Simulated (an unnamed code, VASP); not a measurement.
# Sc (linear Sc chain) in two plane-wave programs, part 2 of 2

One calculation is typed for both programs; each brings its own data sets. How far apart do they land? The structure shown is the end of the unnamed-code relaxation below.

VASP 6.6.1 and the unnamed code.

So far: Set-up; the unnamed code: relaxation, RPBE; VASP: single point, RPBE.

## Step 3: VASP: single point, RPBE (continued)

Level of this step: VASP Kohn-Sham DFT of a periodic cell, RPBE, VASP PAW PBE potentials, recommended, spin-polarised from a ferromagnetic start; plane waves and PAW (Sc_sv) (VASP).

Numbers of over 12 decimals in the logs are rounded to 6 here.

From OUTCAR (step 3):

```text
 ion  position               nearest neighbor table
   1  0.500  0.500  0.000-

The overall configuration has the point symmetry D_4h.

----------------------------------------------------------------------------------------

  volume of cell :     168.5318

  direct lattice vectors                    reciprocal lattice vectors
     7.500000000  0.000000000  0.000000000     0.133333333  0.000000000  0.000000000
     0.000000000  7.500000000  0.000000000     0.000000000  0.133333333  0.000000000
     0.000000000  0.000000000  2.996121189     0.000000000  0.000000000  0.333764870

 Following reciprocal coordinates:
            Coordinates               Weight
  0.000000  0.000000  0.000000      1.000000
  0.000000  0.000000  0.038462      2.000000
  0.000000  0.000000  0.076923      2.000000
  0.000000  0.000000  0.115385      2.000000
  0.000000  0.000000  0.153846      2.000000
  0.000000  0.000000  0.192308      2.000000
  0.000000  0.000000  0.230769      2.000000
  0.000000  0.000000  0.269231      2.000000
  0.000000  0.000000  0.307692      2.000000
  0.000000  0.000000  0.346154      2.000000
  0.000000  0.000000  0.384615      2.000000
  0.000000  0.000000  0.423077      2.000000
  0.000000  0.000000  0.461538      2.000000
  0.000000  0.000000  0.500000      1.000000
   k-points           NKPTS =     14   k-points in BZ     NKDIM =     14   number of bands    NBANDS=     16
   number of dos      NEDOS =    301   number of ions     NIONS =      1
   total plane-waves  NPLWV =  75264
   dimension x,y,z NGX =    56 NGY =   56 NGZ =   24
   dimension x,y,z NGXF=   112 NGYF=  112 NGZF=   48
[...]
13       1.4784      0.00000
     14       2.2409      0.00000
     15       3.9417      0.00000
     16       3.9417      0.00000

 k-point     3 :       0.0000    0.0000    0.0769
  band No.  band energies     occupation
      1     -51.8891      1.00000
      2     -30.7370      1.00000
      3     -30.7370      1.00000
      4     -29.6903      1.00000
      5      -3.5225      1.00000
      6      -1.2276      0.00007
      7      -0.9981      0.00000
      8      -0.9168      0.00000
      9      -0.3165      0.00000
     10      -0.3165      0.00000
     11       1.3143      0.00000
     12       1.3143      0.00000
     13       1.5406      0.00000
     14       2.2976      0.00000
     15       4.0325      0.00000
     16       4.0325      0.00000

 k-point     4 :       0.0000    0.0000    0.1154
  band No.  band energies     occupation
      1     -51.8858      1.00000
      2     -30.7339      1.00000
      3     -30.7339      1.00000
      4     -29.7208      1.00000
      5      -3.3591      1.00000
      6      -1.1006      0.00001
      7      -0.9470      0.00000
      8      -0.8733      0.00000
      9      -0.3650      0.00000
     10      -0.3650      0.00000
     11       1.3572      0.00000
     12       1.3572      0.00000
     13       1.6443      0.00000
     14       2.3928      0.00000
     15       4.1794      0.00000
     16       4.1794      0.00000

 k-point     5 :       0.0000    0.0000    0.1538
  band No.  band energies     occupation
      1     -51.8813      1.00000
      2     -30.7297      1.00000
      3     -30.7297      1.00000
      4     -29.7609      1.00000
      5      -3.1363      1.00000
      6      -0.9273      0.00000
      7      -0.8790      0.00000
      8      -0.8153      0.00000
      9      -0.4404      0.00000
     10      -0.4404      0.00000
     11       1.4421      0.00000
     12       1.4421      0.00000
     13       1.7897      0.00000
     14       2.5272      0.00000
     15       4.3780      0.00000
     16       4.3780      0.00000

------------------------ aborting loop because EDIFF is reached ----------------------------------------

  FORCE on cell =-STRESS in cart. coord.  units (eV):
  Direction    XX          YY          ZZ          XY          YZ          ZX
  --------------------------------------------------------------------------------------
  augment    27.16546    27.16546    30.44134    -0.00000     0.00000    -0.00000
  -------------------------------------------------------------------------------------
  Total       -0.3792025     -0.3792025     -0.0001743      0.0000000      0.0000000      0.0000000
  in kB       -3.6049548     -3.6049548     -0.0016575      0.0000000      0.0000000      0.0000000
  external PRESSURE =      -2.4038557 kB  Pullay stress =       0.0000000 kB

 VOLUME and BASIS-vectors are now :
 -----------------------------------------------------------------------------
  energy-cutoff  :      520.00
  volume of cell :      168.53
      direct lattice vectors                 reciprocal lattice vectors
     7.500000000  0.000000000  0.000000000     0.133333333  0.000000000  0.000000000
     0.000000000  7.500000000  0.000000000     0.000000000  0.133333333  0.000000000
     0.000000000  0.000000000  2.996121189     0.000000000  0.000000000  0.333764870

 POSITION                                       TOTAL-FORCE (eV/Angst)
 -----------------------------------------------------------------------------------
      3.75000      3.75000      0.00000         0.000000      0.000000      0.000000
 -----------------------------------------------------------------------------------
    total drift:                                0.000000      0.000000      0.000000

  FREE ENERGIE OF THE ION-ELECTRON SYSTEM (eV)
  ---------------------------------------------------
  free  energy   TOTEN  =        -3.3011297935 eV

  energy  without entropy=       -3.2798389435  energy(sigma->0) =       -3.29048437

 total charge
# of ion       s       p       d       tot
------------------------------------------
    1        2.293   5.991   1.048   9.332

 magnetization (x)
# of ion       s       p       d       tot
------------------------------------------
    1        0.031   0.037   1.015   1.083

[... 9 further parts left out ...]
```

With spin, VASP writes an ELF for each channel.

## Step 4: Comparison

Known differences besides the potentials themselves: the cutoff is 420 eV in the unnamed code and 520 eV in VASP; the unnamed code makes its cores anew for this functional, VASP keeps those of its PBE data sets; the unnamed code's pressure holds a Pulay correction, VASP's none; site moments are counted in spheres of each program's own size. Total energies have different zeros and are not compared.

Both answers:

```csv
quantity,unnamed code,VASP,difference
pressure (GPa),-0.23,-0.24,+0.01
total moment (μB),1.72,1.72,0.00
moment on Sc1 (μB),1.06,1.08,-0.02
```

## Step 5: What came out

```yaml
difference_in_total_moment_single_point_rpbe: -0.0012 μB
```

The difference in total moment is -0.0012 μB (single point, RPBE). 1 further pair of this series is not shown here. Such differences can come from data sets, numerical settings and the points named under the comparisons, not from the functional's error against experiment.

Wall times of the underlying runs (RPBE, spin-polarised, Sc, 1 atom, k-mesh 1×1×26), on shared hosts:

| program | run | cutoff | hardware | wall time |
| --- | --- | --- | --- | --- |
| VASP | SCF | 520 eV | 1 MPI rank of an x86-64 processor (model not recorded) | not given |
| unnamed code | cell relaxation | 420 eV | 4 threads of Arm Neoverse N1 | 12 s |

[Lines on the potential files, build, host, timing and source positions are cut from VASP's logs without a mark.]

[Logs are printed without paths, hosts, clocks, repeated set-up lines and the standing remarks that a program may print on its own settings, such as how far it seeks lower states.]

[Hosts, paths, dates, database ids (printed as entryN), source tags and the programs' standing remarks are cut or masked in the printed files.]

[VASP runs that did not converge can be left out without a line of their own.]
